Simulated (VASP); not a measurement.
Calculation: PBE GGA with spin-orbit coupling, VASP's PBE PAW potentials (set 64) (plane waves; VASP).

VASP ran on this input.

**KPOINTS**
```
Regular mesh
0
gamma
 8 8 4
```

File POSCAR:
```
ZrSe2
1
    3.7429300000     0.0000000000     0.0000000000
   -1.8714650000     3.2414730000     0.0000000000
    0.0000000000     0.0000000000     6.2853520000
Zr Se
1 2
Direct
  0.0000000000   0.0000000000   0.0000000000
  0.6666670000   0.3333330000   0.7558800000
  0.3333330000   0.6666670000   0.2441200000
```

### INCAR
```
# general
SYSTEM       =ZrSe2
PREC         =Accurate
ENCUT        =300
LREAL        =F   # projection in real space or not
LASPH        =T   # aspherical one-centre terms

# electronic loop
EDIFF        =1E-6   # SCF stop (eV)
NELM         =100   # most electronic steps
ALGO         =Normal   # blocked Davidson
LMAXMIX      =4

# smearing
ISMEAR       =-1
SIGMA        =0.05

# functional
GGA          =PE   # PBE
GGA_COMPAT   =F

# spin
MAGMOM       =0.0 0.0 0.0 0.0 0.0 0.0 0.0 0.0 0.0
LSORBIT      =T
LNONCOLLINEAR=T

# ions
ISIF         =2

# output
LWAVE        =F
LCHARG       =F
LORBIT       =11   # lm-projected
```

POTCAR, in this order: Zr_sv Se (PBE.64 set). Program: vasp_ncl.

Output

**OSZICAR**
```
       N       E                     dE             d eps       ncg     rms          rms(c)
DAV:   1     0.134856067145E+03    0.13486E+03   -0.86311E+03  2400   0.907E+02
DAV:   2    -0.106756588613E+02   -0.14553E+03   -0.13948E+03  2928   0.261E+02
DAV:   3    -0.204731892395E+02   -0.97975E+01   -0.96929E+01  3408   0.577E+01
DAV:   4    -0.211014188760E+02   -0.62823E+00   -0.62709E+00  3344   0.116E+01
DAV:   5    -0.211142482841E+02   -0.12829E-01   -0.12829E-01  3112   0.160E+00    0.148E+01
DAV:   6    -0.196685325287E+02    0.14457E+01   -0.41521E+00  2432   0.138E+01    0.603E+00
DAV:   7    -0.196145319934E+02    0.54001E-01   -0.51839E-01  3384   0.405E+00    0.274E+00
DAV:   8    -0.196155979862E+02   -0.10660E-02   -0.83220E-02  2696   0.171E+00    0.638E-01
DAV:   9    -0.196164107090E+02   -0.81272E-03   -0.83134E-03  3048   0.607E-01    0.409E-01
DAV:  10    -0.196166382691E+02   -0.22756E-03   -0.84922E-04  3200   0.218E-01    0.115E-01
DAV:  11    -0.196167272481E+02   -0.88979E-04   -0.16114E-04  3064   0.103E-01    0.451E-02
DAV:  12    -0.196167290371E+02   -0.17890E-05   -0.17971E-05  2856   0.371E-02    0.120E-02
DAV:  13    -0.196167364839E+02   -0.74468E-05   -0.12528E-05  2384   0.221E-02    0.649E-03
DAV:  14    -0.196167378068E+02   -0.13229E-05   -0.14656E-06  2440   0.746E-03    0.429E-03
DAV:  15    -0.196167384132E+02   -0.60638E-06   -0.70089E-07  2120   0.551E-03
   1 F= -.19616738E+02 E0= -.19616205E+02  d E =-.106768E-02  mag=     0.0000    -0.0000     0.0000
```

**OUTCAR**
```
------------------------ aborting loop because EDIFF is reached ----------------------------------------
  FORCE on cell =-STRESS in cart. coord.  units (eV):
  Direction    XX          YY          ZZ          XY          YZ          ZX
  --------------------------------------------------------------------------------------
  Total        2.2922980      2.2922988      2.6486434      0.0000000      0.0000000      0.0000000
  in kB       48.1612716     48.1612875     55.6481009      0.0000000      0.0000000      0.0000000
  external PRESSURE =      50.6568867 kB  Pullay stress =       0.0000000 kB
  volume of cell :       76.26
      direct lattice vectors                 reciprocal lattice vectors
     3.742930000  0.000000000  0.000000000     0.267170372  0.154250861  0.000000000
    -1.871465000  3.241473000  0.000000000     0.000000000  0.308501721  0.000000000
     0.000000000  0.000000000  6.285352000     0.000000000  0.000000000  0.159100079
  FREE ENERGIE OF THE ION-ELECTRON SYSTEM (eV)
  ---------------------------------------------------
  free  energy   TOTEN  =       -19.6167384132 eV

  energy  without entropy=      -19.6156707341  energy(sigma->0) =      -19.61620457

 total charge

# of ion       s       p       d       tot
------------------------------------------
    1        2.171   6.013   1.509   9.693
    2        1.462   2.425   0.030   3.918
    3        1.462   2.425   0.030   3.918
--------------------------------------------------
tot          5.095  10.864   1.570  17.528

 magnetization (x)

# of ion       s       p       d       tot
------------------------------------------
    1        0.000   0.000   0.000   0.000
    2        0.000   0.000   0.000   0.000
    3        0.000   0.000   0.000   0.000
--------------------------------------------------
tot          0.000   0.000   0.000   0.000

 magnetization (y)

# of ion       s       p       d       tot
------------------------------------------
    1        0.000   0.000   0.000   0.000
    2        0.000   0.000   0.000   0.000
    3        0.000   0.000   0.000   0.000
--------------------------------------------------
tot          0.000   0.000   0.000   0.000

 magnetization (z)

# of ion       s       p       d       tot
------------------------------------------
    1        0.000   0.000   0.000   0.000
    2        0.000   0.000   0.000   0.000
    3        0.000   0.000   0.000   0.000
--------------------------------------------------
tot          0.000   0.000   0.000   0.000

 Ion:    1  E_soc:     -0.1398058

 Ion:    2  E_soc:     -0.0391933

 Ion:    3  E_soc:     -0.0391933
```
(Selected blocks of OUTCAR.)

At this cut-off the stress carries a Pulay error, which pulls relaxed volumes low.

The structure is a computed database's ZrSe2 entry with its cell scaled, and the positive pressure shows that it is compressed at this level; how it stands against other phases isn't given here. The cell was not relaxed at this level. The run is one of a series of settings (GGA_COMPAT = .FALSE., LNONCOLLINEAR = .TRUE., LSORBIT = .TRUE., MAGMOM = 0.0 0.0 0.0 0.0 0.0 0.0 0.0 0.0 0.0, program vasp_ncl against the base run), some of them coarse on purpose.
